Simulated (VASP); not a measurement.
Calculation: PBE GGA, VASP's PBE PAW potentials (set 64) (plane waves; VASP).

Input for VASP

### KPOINTS
```
Automatic mesh
0
G
  7 7 7
```

File POSCAR:
```
Yb
1
    0.0000000000     2.7518710000     2.7518710000
    2.7518710000     0.0000000000     2.7518710000
    2.7518710000     2.7518710000     0.0000000000
Yb
1
Direct
  0.0000000000   0.0000000000   0.0000000000
```

### INCAR
```
PREC = Accurate
ISMEAR = -1   # Fermi-Dirac
ISIF = 3
NELM = 100
NSW = 50
LWAVE = F
LREAL = F   # projection in real space or not
LCHARG = F
SIGMA = 0.1   # width (eV)
LMAXMIX = 6   # l cut-off of mixed one-centre charges
LASPH = T   # aspherical one-centre terms
EDIFF = 1E-6
SYSTEM = Yb
GGA = PE
ENCUT = 300
ALGO = Normal   # blocked Davidson
EDIFFG = -0.01   # ionic stop
IBRION = 2   # conjugate gradients
```

POTCAR, in this order: Yb_2 (PBE.64 set). Program: vasp_std.

The run wrote:

File OSZICAR:
```
       N       E                     dE             d eps       ncg     rms          rms(c)
DAV:   1     0.104746723358E+01    0.10475E+01   -0.34134E+03   360   0.585E+02
DAV:   2    -0.145108366435E+01   -0.24986E+01   -0.24865E+01   368   0.374E+01
DAV:   3    -0.146933476908E+01   -0.18251E-01   -0.18211E-01   520   0.360E+00
DAV:   4    -0.146936700903E+01   -0.32240E-04   -0.32239E-04   400   0.987E-02
DAV:   5    -0.146936702827E+01   -0.19243E-07   -0.19330E-07   416   0.317E-03    0.770E+00
DAV:   6    -0.147783155741E+01   -0.84645E-02   -0.12329E-03   384   0.325E-01    0.461E+00
DAV:   7    -0.148272265777E+01   -0.48911E-02   -0.26636E-03   384   0.502E-01    0.529E-02
DAV:   8    -0.148274021763E+01   -0.17560E-04   -0.63538E-05   368   0.760E-02    0.152E-02
DAV:   9    -0.148274382465E+01   -0.36070E-05   -0.67438E-06   440   0.255E-02    0.353E-03
DAV:  10    -0.148274266452E+01    0.11601E-05   -0.25460E-06   336   0.126E-02    0.262E-03
DAV:  11    -0.148274270192E+01   -0.37395E-07   -0.79498E-08   184   0.253E-03
   1 F= -.14827427E+01 E0= -.14665366E+01  d E =-.148274E+01
       N       E                     dE             d eps       ncg     rms          rms(c)
DAV:   1    -0.149347172000E+01   -0.10729E-01   -0.16528E-01   328   0.341E+00    0.414E-01
DAV:   2    -0.148731701639E+01    0.61547E-02   -0.50346E-03   344   0.639E-01    0.241E-01
DAV:   3    -0.148441099347E+01    0.29060E-02   -0.69722E-03   376   0.682E-01    0.948E-02
DAV:   4    -0.148440012921E+01    0.10864E-04   -0.81338E-05   328   0.899E-02    0.528E-02
DAV:   5    -0.148439809425E+01    0.20350E-05   -0.13062E-05   408   0.214E-02    0.551E-03
DAV:   6    -0.148439828754E+01   -0.19329E-06   -0.10900E-07   168   0.292E-03
   2 F= -.14843983E+01 E0= -.14683838E+01  d E =-.165559E-02
       N       E                     dE             d eps       ncg     rms          rms(c)
DAV:   1    -0.149009407152E+01   -0.56960E-02   -0.95239E-02   328   0.259E+00    0.314E-01
DAV:   2    -0.148654991328E+01    0.35442E-02   -0.28928E-03   336   0.486E-01    0.182E-01
DAV:   3    -0.148487943343E+01    0.16705E-02   -0.40566E-03   360   0.521E-01    0.724E-02
DAV:   4    -0.148487562781E+01    0.38056E-05   -0.42703E-05   328   0.688E-02    0.501E-02
DAV:   5    -0.148487356793E+01    0.20599E-05   -0.12664E-05   384   0.224E-02    0.422E-03
DAV:   6    -0.148487371588E+01   -0.14795E-06   -0.72293E-08   168   0.257E-03
   3 F= -.14848737E+01 E0= -.14690445E+01  d E =-.213101E-02
```

File OUTCAR:
```
------------------------ aborting loop because EDIFF is reached ----------------------------------------
  FORCE on cell =-STRESS in cart. coord.  units (eV):
  Direction    XX          YY          ZZ          XY          YZ          ZX
  --------------------------------------------------------------------------------------
  Total       -0.0090049     -0.0090049     -0.0090049      0.0000000      0.0000000     -0.0000000
  in kB       -0.3572550     -0.3572550     -0.3572550      0.0000000      0.0000000     -0.0000000
  external PRESSURE =      -0.3572550 kB  Pullay stress =       0.0000000 kB
  volume of cell :       40.38
      direct lattice vectors                 reciprocal lattice vectors
     0.000000000  2.723075248  2.723075248    -0.183615932  0.183615932  0.183615932
     2.723075248 -0.000000000  2.723075248     0.183615932 -0.183615932  0.183615932
     2.723075248  2.723075248 -0.000000000     0.183615932  0.183615932 -0.183615932
 POSITION                                       TOTAL-FORCE (eV/Angst)
 -----------------------------------------------------------------------------------
      0.00000      0.00000      0.00000         0.000000      0.000000     -0.000000
 -----------------------------------------------------------------------------------
    total drift:                               -0.000000      0.000000      0.000000
  FREE ENERGIE OF THE ION-ELECTRON SYSTEM (eV)
  ---------------------------------------------------
  free  energy   TOTEN  =        -1.4848737159 eV

  energy  without entropy=       -1.4532153563  energy(sigma->0) =       -1.46904454

 reached required accuracy - stopping structural energy minimisation
```
(Selected blocks of OUTCAR.)

**CONTCAR**
```
Yb
   1.00000000000000
     0.0000000000000000    2.7230752481156659    2.7230752481156659
     2.7230752481156659   -0.0000000000000000    2.7230752481156659
     2.7230752481156659    2.7230752481156659   -0.0000000000000000
  Yb
     1
Direct
     0.0000000000000000    0.0000000000000000    0.0000000000000000
```

The 4f electrons are frozen in the core of the lanthanide potential, as the full, non-magnetic 4f shell of divalent Yb, so 4f levels are missing from the bands. The run gives a metal. Energy and stress use the plane-wave basis of the starting cell.

The structure comes from a computed database's Yb entry; how it stands against other phases isn't given here. This run relaxes it. Symmetry was kept, so distortions that lower it aren't found. The run is one of a series of settings (EDIFFG = -0.01, IBRION = 2, ISIF = 3, NSW = 50 against the base run), some of them coarse on purpose.
